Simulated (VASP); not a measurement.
A cell of K₂S (antifluorite) near equilibrium:

```xyz
3
Lattice="0.0000 3.7297 3.7297 3.7297 0.0000 3.7297 3.7297 3.7297 0.0000" Properties=species:S:1:pos:R:3 pbc="T T T"
K      1.8649     1.8649     1.8649
K      5.5946     5.5946     5.5946
S      3.7297     3.7297     0.0000
```

Method: PBE GGA, VASP's PBE PAW potentials (set 64) (plane waves; VASP).

| run | ΔE (meV/atom) | σxx | σyy | σzz | largest shear component, with its sign (GPa) | gap (eV) |
|---|---|---|---|---|---|---|
| as it is | 0.0 | 0.05 | 0.05 | 0.05 | 0.00 | 2.32 |
| after one change | 5.7 | -0.92 | -0.92 | -0.92 | 0.00 | 2.18 |
Stress is in GPa, positive when the cell is compressed; gaps are those on the k-mesh, and 0.00 means metallic.

Question: What was changed between the two runs?
(A) biaxial strain of -1.5 % in the xz plane
(B) uniaxial strain of -0.5 % along x
(C) isotropic strain of +2.0 %
(D) uniaxial strain of +0.5 % along z

Answer: C, isotropic strain of +2.0 %

The compound is K2S in the antifluorite structure.
